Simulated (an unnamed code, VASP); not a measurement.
# Si in two plane-wave programs

One calculation is typed for both programs; each brings its own data sets. How far apart do they land? The cell is taken from a series of runs on this material, whose earlier steps may have relaxed, scaled, displaced or heated it; both programs get it as it stands.

Main program and level: unnamed code; plane waves, with VASP 6.6.1 beside it; PBE0.

## Step 1: Set-up

The structure is cubic, space group Fd-3m (No. 227). Conventional cell: a = 5.441 Å, b = 5.441 Å, c = 5.441 Å, α = 90.00°, β = 90.00°, γ = 90.00°. Si has 4 Si at 2.36 Å nearest.

Structure file:

```cif
data_structure
_symmetry_space_group_name_H-M 'Fd-3m:1'
_symmetry_Int_Tables_number 227
_cell_length_a 5.4410
_cell_length_b 5.4410
_cell_length_c 5.4410
_cell_angle_alpha 90.000
_cell_angle_beta 90.000
_cell_angle_gamma 90.000
_cell_volume 161.08
loop_
_atom_site_label
_atom_site_type_symbol
_atom_site_symmetry_multiplicity
_atom_site_Wyckoff_symbol
_atom_site_fract_x
_atom_site_fract_y
_atom_site_fract_z
_atom_site_occupancy
Si1 Si 8 b 0.00000 0.00000 0.50000 1
```

## Step 2: unnamed code: single point, PBE0

The unnamed code runs on its default PAW (the set named soft_2) files.

With cell and atoms fixed, the geometry can't cause a difference; cores, projectors, grids and the points listed under the comparison can.

Input file input.yaml:

```yaml
crystal:
  lattice:
    - [0.0, 2.7205, 2.7205]
    - [2.7205, 0.0, 2.7205]
    - [2.7205, 2.7205, 0.0]
  atoms:
    - { symbol: Si, position: [0.0, 0.0, 0.0] }
    - { symbol: Si, position: [0.25, 0.25, 0.25] }
kpoints:
  mp_grid: { grid: [8, 8, 8] }
  band_path: { path: [[0.0, 0.0, 0.0], [0.5, 0.0, 0.5]], npoints: 1 }
scf:
  occupations: { method: fermi_dirac, width: 0.02 }
  n_extra_bands: 4
hamiltonian:
  xc: pbe0
  pseudopotentials: { kind: paw }
output:
  forces: true
  write_potential: true
  volumetric_format: []
  fatbands: true
```

Run with:

```bash
$ dft run input.yaml --threads 4 --pin off --max-ram 8192MiB --backend cpu --events-out ev --progress --plain --runs-dir out
```

Numbers of over 12 decimals in the logs are rounded to 6 here.

The log of the run:

```text
scf.n_extra_bands = 4 over 4 filled bands (N_el = 8.0): the run solves 8 bands
Engine: dft, x86_64-unknown-linux-gnu
Pseudopotentials: kind: paw
Pseudopotential: Si, paw, valence charge 4, recommended cutoff 420 eV (normal), Si.paw
Functional definition: PBE0
  parameter a = 0.25
  parameter kappa = 0.804
  parameter beta = 0.066725
  exchange = (1 - a)*pbe_x(kappa = kappa, mu = beta*pi^2/3) + a*exact_x
  correlation = pbe_c(beta = beta)
Crystal: 2 atoms, lattice volume = 40.269 Å³
Basis set: ecut = 420 eV, 749 PW (Γ), exchange–correlation on 54×54×54 points (8 copies of the dense FFT grid, shifted against one another)
Bands: 8, of which v1, the nominal top of the filled ones, is band 4 counted from 1 (3 counted from 0)
Symmetry: 48 space group operations
Space group: Fd-3m (ITA 227), of the structure as read, at distance tolerance 3.4e-5 Å
k-points: 29 of 512
Non-local potential: Si, projectors of the file, l = 0: 2, l = 1: 2, l = 2: 2
PAW form: soft (Blöchl's): semilocal exchange-correlation on the pseudo side does not see the compensation charge
PAW frozen core: Si, regenerated for the run's functional, and the local potential with it (the file was generated under x = pbe(κ = 0.804, μ = 0.219515), c = pbe(β = 0.066725))
PAW one-centre angular grid: Si, 110 points (default); XC on 64 Gauss nodes
Initial density: superposition of atomic densities (neutral atoms: chi_scale 0, normalization atom), corrected by the library's trained network
Initial wavefunctions: pseudopotential atomic-orbital guess
Functional: x = pbe(κ = 0.804, μ = 0.219515), c = pbe(β = 0.066725), warm-up for x = 0.75 pbe(κ = 0.804, μ = 0.219515) + 0.25 exact, c = pbe(β = 0.066725)
SCF iter   1: F=—  HF=-1271.607108 eV  |F-HF|=—  |Δ(HF+E_count)|=         —  Δρ=9.99e-4  dr2=2.52e-4  ethr=1.77e-3  ⟨swp⟩=7.9  Hψ=1202  notcnv=0
preconditioner: auto → none  [insulator: Δε(μ)=0.616 eV  Ē_g=9.454 eV  σ=0.020 eV  W_gap=1.00  n_scr=8 (ndim 8)  ℏωp=16.6 eV  f_vac=0.000  D(μ)=0.00/eV (n_scr^D=0)]
SCF iter   2: F=—  HF=-1271.607295 eV  |F-HF|=—  |Δ(HF+E_count)|=   1.87e-4  Δρ=4.68e-4  dr2=4.83e-5  ethr=3.14e-6  ⟨swp⟩=4.1  Hψ=671  notcnv=0  defer=12
iter 3 solved again at ethr=4.58e-9 eV; its pass at ethr=6.04e-7 eV (dr2=3.66e-7 eV) is discarded
SCF iter   3: F=-1271.607344 eV  HF=-1271.607343 eV  |F-HF|=6.92e-7  |Δ(HF+E_count)|=   4.79e-5  Δρ=4.46e-5  dr2=3.26e-7  ethr=4.58e-9  ⟨swp⟩=3.6  Hψ=875  notcnv=0
eigensolver tolerance schedule: the retry pair's looser diagonalisation over-reported the residual by 0.12 of it (diagonalisation noise at 0.12 of the residual, at the tolerance the schedule requests for it); recorded, not acted on — ethr = c·dr2/N_el stays at c = 1.0e-1
SCF 1 stopped early in 3 iterations: F = -1271.607344 eV  dr2 = 3.26e-7
  greatest PAW one-centre occupation: 0.634 electrons in one spin orbital (limit 2), on the Si atom at site 1 (counted from 0), in its partial waves of l = 0
Initial density: handed on by an earlier stage of this run
Initial wavefunctions: those handed on with the density
Functional: x = 0.75 pbe(κ = 0.804, μ = 0.219515) + 0.25 exact, c = pbe(β = 0.066725)
Frozen-core exchange: fock
SCF iter   1: F=—  HF=-1272.923133 eV  |F-HF|=—  |Δ(HF+E_count)|=         —  Δρ=3.02e-3  dr2=2.75e-3  ethr=4.08e-8  ⟨swp⟩=9.5  Hψ=1528  notcnv=0
preconditioner: auto → none  [insulator: Δε(μ)=1.747 eV  Ē_g=11.580 eV  σ=0.020 eV  W_gap=1.00  n_scr=8 (ndim 8)  ℏωp=16.6 eV  f_vac=0.000  D(μ)=0.00/eV (n_scr^D=0)]
SCF iter   2: F=—  HF=-1272.922081 eV  |F-HF|=—  |Δ(HF+E_count)|=   1.05e-3  Δρ=1.39e-3  dr2=1.25e-3  ethr=4.08e-8  ⟨swp⟩=4.1  Hψ=583  notcnv=0
SCF iter   3: F=—  HF=-1272.926434 eV  |F-HF|=—  |Δ(HF+E_count)|=   4.35e-3  Δρ=5.84e-4  dr2=1.20e-4  ethr=4.08e-8  ⟨swp⟩=5.0  Hψ=711  notcnv=0
SCF iter   4: F=—  HF=-1272.926545 eV  |F-HF|=—  |Δ(HF+E_count)|=   1.11e-4  Δρ=1.72e-4  dr2=1.03e-5  ethr=4.08e-8  ⟨swp⟩=4.1  Hψ=539  notcnv=0
SCF iter   5: F=-1272.926541 eV  HF=-1272.926541 eV  |F-HF|=1.67e-7  |Δ(HF+E_count)|=   3.38e-6  Δρ=2.44e-5  dr2=8.92e-7  ethr=4.08e-8  ⟨swp⟩=3.0  Hψ=454  notcnv=0
SCF 2 stopped early in 5 iterations: F = -1272.926541 eV  dr2 = 8.92e-7
  greatest PAW one-centre occupation: 0.636 electrons in one spin orbital (limit 2), on the Si atom at site 1 (counted from 0), in its partial waves of l = 0
hybrid outer 1: dexx = +5.812e-3 eV, tail = 3.12e-6 eV
Frozen-core exchange: fock
SCF iter   1: F=—  HF=-1272.926532 eV  |F-HF|=—  |Δ(HF+E_count)|=         —  Δρ=1.41e-5  dr2=5.71e-8  ethr=1.95e-7  ⟨swp⟩=4.9  Hψ=678  notcnv=0
preconditioner: auto → none  [insulator: Δε(μ)=1.818 eV  Ē_g=11.595 eV  σ=0.020 eV  W_gap=1.00  n_scr=8 (ndim 8)  ℏωp=16.6 eV  f_vac=0.000  D(μ)=0.00/eV (n_scr^D=0)]
SCF iter   2: F=-1272.926532 eV  HF=-1272.926532 eV  |F-HF|=1.31e-9  |Δ(HF+E_count)|=   1.27e-8  Δρ=6.48e-6  dr2=1.64e-8  ethr=5.60e-10  ⟨swp⟩=3.5  Hψ=482  notcnv=0
SCF 3 converged in 2 iterations: F = -1272.926532 eV  dr2 = 1.64e-8
  Residual-converged pass: ⟨swp⟩=2.9  Hψ=409  notcnv=0  max |occ|·‖R‖ = 5.7e-6 eV (tolerance 6.7e-6 eV)  dr2=1.65e-8  dr2_onsite=3.84e-10  max |Δocc| = 0.0e0
hybrid outer 2: dexx = +8.214e-8 eV, tail = 3.43e-8 eV, Δε = 5.21e-4 eV (about 6.32e-5 eV left of the loop's levels)
NSCF: frozen V_eff on 2 k-points
hybrid SCF converged: 2 outer / 7 inner (+3 warm-up), last move |dexx| = 8.21e-8 eV, tail = 3.43e-8 eV
Stability not checked: this state was not tested for a lower state beside it, because the functional holds exact exchange (a hybrid, or Hartree-Fock), whose exchange loop this test does not read (fock_operator; see scf.lower_state_search)
Free energy (F): -1272.926532 eV
Frozen-core exchange: fock
Harris-Foulkes:  -1272.926532 eV  (|F-HF|=1.31e-9)
Internal energy: -1272.926532 eV  (E = F + TS)
E sigma→0 (E₀):  -1272.926532 eV
Fermi energy:    6.414695 eV
--- Per-component energies (eV) ---
  E_band       = -1.094586
  E_kinetic    = 80.799605
  E_local      = -54.116423  (includes V_loc(G=0)·N_el)
  E_nonlocal   = 50.598960
  E_hartree    = 15.019317
  E_xc         = -85.540534
  E_vxc        = -72.954254  (∫ρ·V_xc dr)
  E_exx        = -14.391112  (= α·E_x^exact, valence–valence)
  E_paw        = -1037.083942  (= ΣΔE_a)
  E_vpaw       = -6.678994  (= ΣTr[D̂ρ^β])
  E_aug_tail   = 0.000012  (compensation charges beyond the density's cutoff)
  E_ewald      = -228.099194
  E_core_change = -0.113223  (= ΣΔE_core)
  E_smearing   = -0.000000  (= −TS)
  E_closure    = 0.000001  (closes the sum)
  Σ components = -1272.926532   (vs F -1272.926532, Δ=0.00e0)
--- Forces (eV/Å), atoms counted from 1 ---
  atom   1  Si    -0.00000000    -0.00000000    -0.00000000
  atom   2  Si    -0.00000000    -0.00000000     0.00000000
  max |Σ_I F_I| component: 5.09e-17 eV/Å
--- Band table (eV; the first three rows and the last of 29) ---
  k-point 0: bands = ["-7.8551", "5.5124", "5.5124", "5.5124", "9.4697", "9.4697"]
  k-point 1: bands = ["-7.6298", "3.7772", "5.2073", "5.2073", "9.3998", "9.9275"]
  k-point 2: bands = ["-6.9714", "1.1395", "4.6816", "4.6816", "8.8846", "10.4981"]
  k-point 28: bands = ["-3.0660", "-3.0660", "1.2463", "1.2463", "11.2365", "11.2365"]
  guard bands above this table: 2 of the run's 8 bands. The solve was not asked for them (output.publish_guard_bands: true or output.eigenvalues: true publishes all)
```

It took 12 s on 4 threads of Intel Xeon Platinum 8488C (Sapphire Rapids), shared host; peak memory 1.5 GiB.

In the SCF lines HF is the Harris–Foulkes energy and dr2 the Hartree energy of the density residual, in eV; the loop may stop once dr2 is under the threshold and the program's other checks hold. Hψ counts applications of the Hamiltonian.

## Step 3: VASP: single point, PBE0

The same cell, functional, mesh and smearing now go to VASP, with its own data sets.

Lines of VASP's logs that name or quote its potential files are left out.

The run reads the wave functions of an earlier VASP run, which isn't shown here.

Input file INCAR:

```
SYSTEM = Si
PREC = Accurate
ENCUT = 400
EDIFF = 1E-06
NELM = 100
ISMEAR = -1
SIGMA = 0.02
LREAL = .FALSE.
ALGO = Normal
LHFCALC = .TRUE.
AEXX = 0.25
GGA = PE
LASPH = .TRUE.
NBANDS = 10
PRECFOCK = Fast
LORBIT = 11
LWAVE = .FALSE.
LCHARG = .FALSE.
KPAR = 8
ISIF = 2
```

Input file POSCAR:

```
Si
1.0
    0.0000000000      2.7205000000      2.7205000000
    2.7205000000      0.0000000000      2.7205000000
    2.7205000000      2.7205000000      0.0000000000
Si
2
Direct
    0.0000000000      0.0000000000      0.0000000000
    0.2500000000      0.2500000000      0.2500000000
```

Input file KPOINTS:

```
Automatic mesh
0
Gamma
8 8 8
0 0 0
```

PAW data sets: Si (PBE family, release 64).

Run with:

```bash
$ mpirun -np 8 vasp_std
```

The log of the run:

```text
[banner, memory and clock lines left out]
running    8 mpi-ranks, on    1 nodes
 distrk:  each k-point on    1 cores,    8 groups
 distr:  one band on    1 cores,    1 groups

 POSCAR found type information on POSCAR Si
 POSCAR found :  1 types and       2 ions
|                                                                             |
|           W    W    AA    RRRRR   N    N  II  N    N   GGGG   !!!           |
|           W    W   A  A   R    R  NN   N  II  NN   N  G    G  !!!           |
|           W    W  A    A  R    R  N N  N  II  N N  N  G       !!!           |
|           W WW W  AAAAAA  RRRRR   N  N N  II  N  N N  G  GGG   !            |
|           WW  WW  A    A  R   R   N   NN  II  N   NN  G    G                |
|           W    W  A    A  R    R  N    N  II  N    N   GGGG   !!!           |
|                                                                             |
|     For optimal performance we recommend to set                             |
|       NCORE = 2 up to number-of-cores-per-socket                            |
|     NCORE specifies how many cores store one orbital (NPAR=cpu/NCORE).      |
|     This setting can greatly improve the performance of VASP for DFT.       |
|     The default, NCORE=1 might be grossly inefficient on modern             |
|     multi-core architectures or massively parallel machines. Do your        |
|     Unfortunately you need to use the default for GW and RPA                |
|     calculations (for HF NCORE is supported but not extensively tested      |
|     yet).                                                                   |
|                                                                             |

 LDA part: xc-table for (Slater+PW92), standard interpolation
 found WAVECAR, reading the header
 POSCAR, INCAR and KPOINTS ok, starting setup
 FFT: planning ... GRIDC
 FFT: planning ... GRID_SOFT
 FFT: planning ... GRID
 reading WAVECAR
 the WAVECAR file was read successfully
 initial charge from wavefunction
 entering main loop
       N       E                     dE             d eps       ncg     rms          rms(c)
DAV:   1    -0.135681744233E+02   -0.13568E+02   -0.42958E-01   600   0.400E+00    0.341E+00
DAV:   2    -0.135727498356E+02   -0.45754E-02   -0.10544E-02   688   0.687E-01    0.226E+00
DAV:   3    -0.135723593168E+02    0.39052E-03   -0.63302E-04   658   0.143E-01    0.133E+00
DAV:   4    -0.135721529727E+02    0.20634E-03   -0.48251E-05   634   0.457E-02    0.771E-01
DAV:   5    -0.135720774456E+02    0.75527E-04   -0.17308E-05   614   0.264E-02    0.441E-01
DAV:   6    -0.135720516258E+02    0.25820E-04   -0.72408E-06   620   0.166E-02    0.251E-01
DAV:   7    -0.135720430718E+02    0.85541E-05   -0.27479E-06   562   0.999E-03    0.143E-01
DAV:   8    -0.135720403268E+02    0.27450E-05   -0.92853E-07   300   0.586E-03    0.821E-02
DAV:   9    -0.135720395027E+02    0.82408E-06   -0.39647E-07   298   0.399E-03
   1 F= -.13572040E+02 E0= -.13572040E+02  d E =-.720582E-12
```

Hardware: 8 MPI ranks of Intel Xeon Platinum 8488C (Sapphire Rapids), shared host.

OUTCAR, selected parts (step 3):

```text
ion  position               nearest neighbor table
   1  0.000  0.000  0.000-   2 2.36   2 2.36   2 2.36   2 2.36
   2  0.250  0.250  0.250-   1 2.36   1 2.36   1 2.36   1 2.36

  LATTYP: Found a face centered cubic cell.
 ALAT       =     5.4410000000

 Subroutine GETGRP returns: Found 48 space group operations
 (whereof 24 operations were pure point group operations)

The static configuration has the point symmetry T_d .
 The point group associated with its full space group is O_h .

 Found     29 irreducible k-points:

   k-points           NKPTS =     29   k-points in BZ     NKDIM =    512   number of bands    NBANDS=     10

   dimension x,y,z NGX =    28 NGY =   28 NGZ =   28
   dimension x,y,z NGXF=    56 NGYF=   56 NGZF=   56

   ENCUT  =  400.0 eV  29.40 Ry    5.42 a.u.   6.27  6.27  6.27*2*pi/ulx,y,z

   NELECT =       8.0000    total number of electrons

 k-points in reciprocal lattice and weights: Automatic mesh
   0.00000000  0.00000000  0.00000000       0.002
   0.12500000  0.00000000  0.00000000       0.016
   0.25000000  0.00000000  0.00000000       0.016
   0.37500000  0.00000000  0.00000000       0.016
   0.50000000  0.00000000  0.00000000       0.008
   0.12500000  0.12500000  0.00000000       0.012
   0.25000000  0.12500000  0.00000000       0.047
   0.37500000  0.12500000  0.00000000       0.047
   0.50000000  0.12500000  0.00000000       0.047
[...]
-0.37500000  0.50000000  0.12500000       0.023
  -0.25000000  0.50000000  0.25000000       0.012

  exchange ACFDT corr.  =         0.00000000  see jH, gK, PRB 81, 115126

 average (electrostatic) potential at core
       1 -79.1871       2 -79.1871

 E-fermi :   5.5430

 k-point     1 :       0.0000    0.0000    0.0000
  band No.  band energies     occupation
      1      -8.2742      2.00000
      2       5.0877      2.00000
      3       5.0877      2.00000
      4       5.0877      2.00000
      5       9.0705      0.00000
      6       9.0705      0.00000
      7       9.0705      0.00000
      8      10.0011      0.00000
      9      14.5837      0.00000
    ...

 k-point     2 :       0.1250    0.0000    0.0000
  band No.  band energies     occupation
      1      -8.0488      2.00000
      2       3.3597      2.00000
      3       4.7841      2.00000
      4       4.7841      2.00000
      5       8.9991      0.00000
      6       9.5263      0.00000
      7       9.5263      0.00000
      8      11.3911      0.00000
      9      14.0475      0.00000
    ...

 k-point     3 :       0.2500    0.0000    0.0000
  band No.  band energies     occupation
      1      -7.3904      2.00000
      2       0.7242      2.00000
      3       4.2604      2.00000
      4       4.2604      2.00000
      5       8.4847      0.00000
      6      10.0964      0.00000
      7      10.0964      0.00000
      8      13.7413      0.00000
      9      14.0022      0.00000
    ...

  Total       -0.1504511     -0.1504511     -0.1504511      0.0000000      0.0000000     -0.0000000
  in kB       -5.9859057     -5.9859057     -5.9859057      0.0000000      0.0000000     -0.0000000
  external PRESSURE =      -5.9859057 kB  Pullay stress =       0.0000000 kB

  energy-cutoff  :      400.00
  volume of cell :       40.27
      direct lattice vectors                 reciprocal lattice vectors
     0.000000000  2.720500000  2.720500000    -0.183789745  0.183789745  0.183789745
     2.720500000  0.000000000  2.720500000     0.183789745 -0.183789745  0.183789745
     2.720500000  2.720500000  0.000000000     0.183789745  0.183789745 -0.183789745

 POSITION                                       TOTAL-FORCE (eV/Angst)
 -----------------------------------------------------------------------------------
      0.00000      0.00000      0.00000        -0.000000     -0.000000     -0.000000
      1.36025      1.36025      1.36025         0.000000      0.000000      0.000000
 -----------------------------------------------------------------------------------
    total drift:                                0.000000      0.000000     -0.000000

  FREE ENERGIE OF THE ION-ELECTRON SYSTEM (eV)
  ---------------------------------------------------
  free  energy   TOTEN  =       -13.5720395027 eV

  energy  without entropy=      -13.5720395027  energy(sigma->0) =      -13.57203950

 total charge
# of ion       s       p       d       tot
------------------------------------------
    1        0.758   0.961   0.000   1.718
    2        0.758   0.961   0.000   1.718
--------------------------------------------------
tot          1.515   1.921   0.000   3.436

[... 3 further parts left out ...]
```

The run ends at a pressure of -0.60 GPa.

## Step 4: Side by side

Known differences besides the potentials themselves: exact exchange at q = 0 is treated differently, which shows on coarse meshes; VASP keeps PBE cores, the unnamed code makes them for the functional; the cutoff is 420 eV in the unnamed code and 400 eV in VASP; VASP takes a coarser grid for exact exchange (PRECFOCK = Fast). Total energies have different zeros and are not compared.

The two programs side by side:

| quantity | unnamed code | VASP | difference |
| --- | --- | --- | --- |
| gap on the k mesh (eV) | 1.818 | 1.845 | -0.026 |

A gap on the mesh is an upper bound, since the band edges may lie between its points.

## Step 5: What came out

| Item | Value |
| --- | --- |
| difference in gap on the k mesh (single point, PBE0) | -0.026 eV |

The difference in gap on the k mesh is -0.026 eV (single point, PBE0), within the 0.08 eV picked in this series as the mark of a large difference. Such differences can come from data sets, numerical settings and the points named under the comparisons, not from the functional's error against experiment.

[Lines on the potential files, build, host, timing and source positions are cut from VASP's logs without a mark.]

[Logs are printed without paths, hosts, clocks, repeated set-up lines and the standing remarks that a program may print on its own settings, such as how far it seeks lower states.]

[Hosts, paths, dates, database ids (printed as entryN), source tags and the programs' standing remarks are cut or masked in the printed files.]

[VASP runs that did not converge can be left out without a line of their own.]
